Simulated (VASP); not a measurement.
# BiPO4 (Cmmm) in VASP: single point with r2SCAN+rVV10

Aim: the single point of BiPO4 with r2SCAN+rVV10.

Program: VASP 6.6.1. These are calculated values, not measurements. Logs are shortened: lines on timing, memory, paths and dates and some standing lists are left out, and cuts for length are marked.

**1. The cell of the first run**

It takes space group Cmmm (No. 65, orthorhombic). The conventional cell has a = 6.850 Å, b = 6.970 Å, c = 2.878 Å, α = 90.00°, β = 90.00°, γ = 90.00°. Within 3.1 Å of Bi (site symmetry mmm) lie 6 O at 2.31 to 2.34 Å and 2 Bi at 2.88 Å. P (site symmetry mmm) has 6 O at 1.62 to 1.84 Å within 2.2 Å. O (site symmetry 2mm) has 1 P at 1.62 Å within 2.2 Å. Within 2.5 Å of O (site symmetry m2m) lie 2 P at 1.84 Å and 5 O at 2.29 to 2.45 Å and 1 Bi at 2.34 Å.

**2. Single point, r2SCAN+rVV10**

File POSCAR:

```
BiPO4
1.0
    3.4248803697     -3.4851273053      0.0000000000
    3.4248803697      3.4851273053      0.0000000000
    0.0000000000      0.0000000000      2.8775283612
Bi P O
1 1 4
Direct
    0.5000000000      0.5000000000      0.5000000000
    0.0000000000      0.0000000000      0.0000000000
    0.7638831006      0.7638831006      0.0000000000
    0.8359569099      0.1640430901      0.5000000000
    0.1640430901      0.8359569099      0.5000000000
    0.2361168994      0.2361168994      0.0000000000
```

File INCAR.step1:

```
ALGO     = Normal         # electronic algorithm
EDIFF    = 1E-5           # SCF threshold, eV
ENCUT    = 660            # plane-wave cutoff, eV
GGA      = PE             # functional
GGA_COMPAT= F            
ISMEAR   = -1             # smearing method
LASPH    = T              # aspherical terms in the spheres
LCHARG   = F              # write CHGCAR
LREAL    = F              # projectors in reciprocal space
LWAVE    = T              # write WAVECAR
NBANDS   = 31             # bands
NELM     = 120            # most SCF steps
PREC     = Accurate       # precision mode
SIGMA    = 0.03           # smearing width, eV
```

File INCAR.step2:

```
ALGO     = Normal         # electronic algorithm
BPARAM   = 11.95        
CPARAM   = 0.0093       
EDIFF    = 1E-6           # SCF threshold, eV
ENCUT    = 660            # plane-wave cutoff, eV
GGA_COMPAT= F            
ISIF     = 2              # what is computed and relaxed
ISMEAR   = -1             # smearing method
ISTART   = 1            
IVDW_NL  = 2            
LASPH    = T              # aspherical terms in the spheres
LCHARG   = F              # write CHGCAR
LMIXTAU  = T            
LREAL    = F              # projectors in reciprocal space
LUSE_VDW = T            
LWAVE    = F              # write WAVECAR
METAGGA  = R2SCAN         # meta-GGA
NBANDS   = 31             # bands
NELM     = 120            # most SCF steps
PREC     = Accurate       # precision mode
SIGMA    = 0.03           # smearing width, eV
```

File KPOINTS:

```
k-points
0
Gamma
  6 6 10
```

Potentials or basis: VASP PAW PBE potentials, release 64 (Bi_d, P, O).

Run with:

```bash
> cat potpaw_PBE.64/Bi_d/POTCAR potpaw_PBE.64/P/POTCAR potpaw_PBE.64/O/POTCAR > POTCAR
> cp INCAR.step1 INCAR
> mpirun -np 1 vasp_std > vasp.out
> cp INCAR.step2 INCAR
> mpirun -np 1 vasp_std > vasp.out
```

OUTCAR:

```text
BPARAM = 11.95
   EDIFF = 1E-6
   ENCUT = 660
   ISIF = 2
   ISMEAR = -1
   ISTART = 1
   IVDW_NL = 2
   LASPH = T
   LREAL = F
   METAGGA = R2SCAN
   NELM = 120
   PREC = Accurate

 ion  position               nearest neighbor table
   1  0.500  0.500  0.500-   3 2.31   6 2.31   3 2.31   6 2.31   5 2.34   4 2.34
   2  0.000  0.000  0.000-   3 1.62   6 1.62   5 1.84   4 1.84   4 1.84   5 1.84
   3  0.764  0.764  0.000-   2 1.62   1 2.31   1 2.31
   4  0.836  0.164  0.500-   2 1.84   2 1.84   1 2.34
   5  0.164  0.836  0.500-   2 1.84   2 1.84   1 2.34
   6  0.236  0.236  0.000-   2 1.62   1 2.31   1 2.31

  LATTYP: Found a base centered orthorhombic cell.
 ALAT       =     6.8497607394
 B/A-ratio  =     1.0175909606
 C/A-ratio  =     0.4200918062

  Lattice vectors:

 A1 = (   3.4248803697,  -3.4851273053,   0.0000000000)
 A2 = (   3.4248803697,   3.4851273053,   0.0000000000)
 A3 = (   0.0000000000,   0.0000000000,   2.8775283612)

Analysis of symmetry for initial positions (statically):
=====================================================================
 Subroutine PRICEL returns:
 Original cell was already a primitive cell.

 Routine SETGRP: Setting up the symmetry group for a
 base centered orthorhombic supercell.

 Subroutine GETGRP returns: Found  8 space group operations
 (whereof  8 operations were pure point group operations)
 out of a pool of  8 trial point group operations.

The static configuration has the point symmetry D_2h.

Analysis of symmetry for dynamics (positions and initial velocities):
=====================================================================
 Subroutine PRICEL returns:
 Original cell was already a primitive cell.

 Routine SETGRP: Setting up the symmetry group for a
 base centered orthorhombic supercell.

 Subroutine GETGRP returns: Found  8 space group operations
 (whereof  8 operations were pure point group operations)
 out of a pool of  8 trial point group operations.

The dynamic configuration has the point symmetry D_2h.

 Subroutine INISYM returns: Found  8 space group operations
 (whereof  8 operations are pure point group operations),
 and found     1 'primitive' translations

----------------------------------------------------------------------------------------

                                     Primitive cell

  volume of cell :      68.6932

  direct lattice vectors                    reciprocal lattice vectors
     3.424880370 -3.485127305  0.000000000     0.145990501 -0.143466782  0.000000000
     3.424880370  3.485127305  0.000000000     0.145990501  0.143466782  0.000000000
     0.000000000  0.000000000  2.877528361     0.000000000  0.000000000  0.347520467

  length of vectors
     4.886298996  4.886298996  2.877528361     0.204684987  0.204684987  0.347520467

  position of ions in fractional coordinates (direct lattice)
     0.500000000  0.500000000  0.500000000
     0.000000000  0.000000000  0.000000000
     0.763883101  0.763883101  0.000000000
     0.835956910  0.164043090  0.500000000
     0.164043090  0.835956910  0.500000000
     0.236116899  0.236116899  0.000000000

  ion indices of the primitive-cell ions
   primitive index   ion index
                 1           1
                 2           2
                 3           3
                 4           4
                 5           5
                 6           6

----------------------------------------------------------------------------------------

 KPOINTS: k-points

Automatic generation of k-mesh.
 Grid dimensions read from file:
 generate k-points for:    6    6   10

 Generating k-lattice:

  Cartesian coordinates                     Fractional coordinates (reciprocal lattice)
     0.024331750 -0.023911130  0.000000000     0.166666667  0.000000000  0.000000000
     0.024331750  0.023911130  0.000000000     0.000000000  0.166666667  0.000000000
     0.000000000  0.000000000  0.034752047     0.000000000  0.000000000  0.100000000

  Length of vectors
     0.034114164  0.034114164  0.034752047

  Shift w.r.t. Gamma in fractional coordinates (k-lattice)
     0.000000000  0.000000000  0.000000000

 Subroutine IBZKPT returns following result:
 ===========================================

 Found     78 irreducible k-points:

 Following reciprocal coordinates:
            Coordinates               Weight
  0.000000  0.000000  0.000000      1.000000
  0.166667 -0.000000  0.000000      4.000000
  0.333333 -0.000000  0.000000      4.000000
  0.500000 -0.000000  0.000000      2.000000
  0.166667  0.166667  0.000000      2.000000
  0.333333  0.166667  0.000000      4.000000
[... 16 lines left out ...]
  0.333333  0.333333  0.100000      4.000000
  0.500000  0.333333  0.100000      8.000000
 [... further k-points ...]
   k-points           NKPTS =     78   k-points in BZ     NKDIM =     78   number of bands    NBANDS=     31
   number of dos      NEDOS =    301   number of ions     NIONS =      6
   total plane-waves  NPLWV =  42336
   dimension x,y,z NGX =    42 NGY =   42 NGZ =   24
   dimension x,y,z NGXF=    84 NGYF=   84 NGZF=   48
   ions per type =               1   1   4
   NGX,Y,Z   is equivalent  to a cutoff of  14.29, 14.29, 13.87 a.u.
   NGXF,Y,Z  is equivalent  to a cutoff of  28.58, 28.58, 27.73 a.u.
 SYSTEM =  unknown system
   PREC   = accura    normal or accurate (medium, high low for compatibility)
   ISTART =      1    job   : 0-new  1-cont  2-samecut
   ICHARG =      0    charge: 1-file 2-atom 10-const
   ISPIN  =      1    spin polarized calculation?
   LNONCOLLINEAR =      F non collinear calculations
   LSORBIT =      F    spin-orbit coupling
   LASPH  =      T    aspherical Exc in radial PAW
   ENCUT  =  660.0 eV  48.51 Ry    6.96 a.u.  10.24 10.24  6.03*2*pi/ulx,y,z
   NELM   =    120;   NELMIN=  2; NELMDL=  0     # of ELM steps
   EDIFF  = 0.1E-05   stopping-criterion for ELM
   LREAL  =      F    real-space projection
   EDIFFG = 0.1E-04   stopping-criterion for IOM
   NSW    =      0    number of steps for IOM
   IBRION =     -1    ionic relax: 0-MD 1-quasi-New 2-CG
   NFREE  =      0    steps in history (QN), initial steepest desc. (CG)
   ISIF   =      2    stress and relaxation
   ISYM   =      2    0-nonsym 1-usesym 2-fastsym
   POTIM  = 0.5000    time-step for ionic-motion
   TEBEG  =    0.0;   TEEND  =   0.0 temperature during run
   PSTRESS=    0.0 pullay stress
   NELECT =      44.0000    total number of electrons
   NUPDOWN=      -1.0000    fix difference up-down
   EMIN   =  10.00;   EMAX   =-10.00  energy-range for DOS
   EFERMI =   0.00;   METHOD = LEGACY
   ISMEAR =    -1;   SIGMA  =   0.03  broadening in eV -4-tet -1-fermi 0-gaus
   EFERMI_NEDOS =   21; number of points for ismear=-14 and -15
   IALGO  =     38    algorithm
   IMIX   =      4    mixing-type and parameters
     AMIX     =   0.40;   BMIX     =  1.00
     AMIX_MAG =   1.60;   BMIX_MAG =  1.00
  volume/ion in A,a.u.               =      11.45        77.26
  Fermi-wavevector in a.u.,A,eV,Ry     =   1.411198  2.666777 27.095713  1.991479
  Thomas-Fermi vector in A             =   2.533074
   LORBIT       =      0    0 simple, 1 ext, 2 COOP (PROOUT), +10 PAW based schemes
   METAGGA = R2SCAN    functional components
   LHFCALC =     F    Hartree Fock is set to
   AEXX    =    0.0000 exact exchange contribution
   IVDW_NL    =     2    kernel type
   BPARAM     =11.9500
   IVDW    =     0    specifies the selected vdW correction
   LEPSILON=     F    determine dielectric tensor
   LRPA    =     F    only Hartree local field effects (RPA)
 non-spin polarized calculation
  energy-cutoff  :      660.00
  volume of cell :       68.69
 maximum number of plane-waves:      2664
 NGX is ok and might be reduce to    42
   NGX = 21   NGY = 21   NGZ = 13

 number of electron      44.0000005 magnetization

 Free energy of the ion-electron system (eV)
  ---------------------------------------------------
  ext. energy  EPLUGINS =         0.00000000
  ---------------------------------------------------
  free energy    TOTEN  =       -98.45613770 eV

  energy without entropy =      -98.45448134  energy(sigma->0) =      -98.45530952

 E-fermi :   6.3753     XC(G=0): -11.8990

 val. band max:        6.3607936399   @ k =   0.5000   0.1667   0.5000
 cond. band min:       6.4209150466   @ k =   0.3333   0.1667   0.5000
 fundamental gap:      0.0601214067
 Fermi energy:         6.3752891441

 k-point     1 :       0.0000    0.0000    0.0000
  band No.  band energies     occupation
      1     -17.8751      2.00000
      2     -17.1782      2.00000
      3     -17.0697      2.00000
      4     -17.0104      2.00000
      5     -17.0076      2.00000
      6     -16.8138      2.00000
[... 23 lines left out ...]
     30      18.5953      0.00000
     31      18.8455      0.00000

 k-point     2 :       0.1667   -0.0000    0.0000
  band No.  band energies     occupation
      1     -17.8758      2.00000
      2     -17.1848      2.00000
      3     -17.0697      2.00000
      4     -17.0098      2.00000
      5     -17.0077      2.00000
      6     -16.7748      2.00000
[... 23 lines left out ...]
     30      18.2148      0.00000
     31      18.8024      0.00000

 k-point     3 :       0.3333   -0.0000    0.0000
  band No.  band energies     occupation
      1     -17.8771      2.00000
      2     -17.1985      2.00000
      3     -17.0698      2.00000
      4     -17.0085      2.00000
      5     -17.0078      2.00000
      6     -16.6888      2.00000
[... 23 lines left out ...]
     30      17.5153      0.00000
     31      18.8478      0.00000

 k-point     4 :       0.5000   -0.0000    0.0000
  band No.  band energies     occupation
      1     -17.8779      2.00000
      2     -17.2053      2.00000
      3     -17.0699      2.00000
      4     -17.0078      2.00000
      5     -17.0078      2.00000
      6     -16.6411      2.00000
[... 635 lines left out ...]
     30      17.1674      0.00000
     31      19.3548      0.00000

 k-point    23 :       0.3333    0.3333    0.1000
  band No.  band energies     occupation
      1     -17.8136      2.00000
      2     -17.3242      2.00000
      3     -17.1012      2.00000
      4     -17.0825      2.00000
      5     -17.0025      2.00000
      6     -16.2106      2.00000
[... 23 lines left out ...]
     30      18.1757      0.00000
     31      20.1455      0.00000

 k-point    24 :       0.5000    0.3333    0.1000
  band No.  band energies     occupation
      1     -17.8190      2.00000
      2     -17.3565      2.00000
      3     -17.1013      2.00000
      4     -17.0790      2.00000
      5     -17.0017      2.00000
      6     -16.1158      2.00000
[... 23 lines left out ...]
     30      18.4573      0.00000
     31      20.0498      0.00000

 [... further k-points ...]

------------------------ aborting loop because EDIFF is reached ----------------------------------------

  FORCE on cell =-STRESS in cart. coord.  units (eV):
  Direction    XX          YY          ZZ          XY          YZ          ZX
  --------------------------------------------------------------------------------------
  -------------------------------------------------------------------------------------
  Total       -0.1138339     -0.0379307      0.0283597      0.0000000      0.0000000      0.0000000
  in kB       -2.6550242     -0.8846841      0.6614534      0.0000000      0.0000000      0.0000000
  external PRESSURE =      -0.9594183 kB  Pullay stress =       0.0000000 kB

 VOLUME and BASIS-vectors are now :
 -----------------------------------------------------------------------------
  energy-cutoff  :      660.00
  volume of cell :       68.69
      direct lattice vectors                 reciprocal lattice vectors
     3.424880370 -3.485127305  0.000000000     0.145990501 -0.143466782  0.000000000
     3.424880370  3.485127305  0.000000000     0.145990501  0.143466782  0.000000000
     0.000000000  0.000000000  2.877528361     0.000000000  0.000000000  0.347520467

 POSITION                                       TOTAL-FORCE (eV/Angst)
 -----------------------------------------------------------------------------------
      3.42488      0.00000      1.43876         0.000000      0.000000     -0.000000
      0.00000      0.00000      0.00000         0.000000      0.000000     -0.000000
      5.23242      0.00000      0.00000         0.091038      0.000000     -0.000000
      3.42488     -2.34171      1.43876         0.000000     -0.049455     -0.000000
      3.42488      2.34171      1.43876         0.000000      0.049455      0.000000
      1.61734      0.00000      0.00000        -0.091038      0.000000     -0.000000
 -----------------------------------------------------------------------------------
    total drift:                                0.000000     -0.000000     -0.000000

  FREE ENERGIE OF THE ION-ELECTRON SYSTEM (eV)
  ---------------------------------------------------
  free  energy   TOTEN  =       -98.4561377016 eV

  energy  without entropy=      -98.4544813390  energy(sigma->0) =      -98.45530952
```

Run time: 11 min. Hardware: 1 thread of Intel Xeon 8259CL, shared host; peak memory 0.52 GiB.

Results:

| Quantity | Value |
| --- | --- |
| Free energy | -98.4561 eV |
| Pressure | -0.1 GPa |
| Largest force | 0.091 eV/Å |
| Band gap on the k mesh | zero (bands 22 and 23 overlap by 0.70 eV) |

Forces on the atoms (eV/Å):
```
Bi   0.000  0.000  0.000
P    0.000  0.000  0.000
O    0.091  0.000  0.000
O    0.000 -0.049  0.000
O    0.000  0.049  0.000
O   -0.091  0.000  0.000
```

Stress tensor (GPa, compression positive):
```
-0.27  0.00  0.00
 0.00 -0.09  0.00
 0.00  0.00  0.07
```

Caveat: the PAW data sets were made with another functional, which shifts forces and pressure a little; spin-orbit coupling is left out, which moves the levels of the heavy elements.

The gap in the log of VASP goes by the Fermi energy; the results here count the filled bands.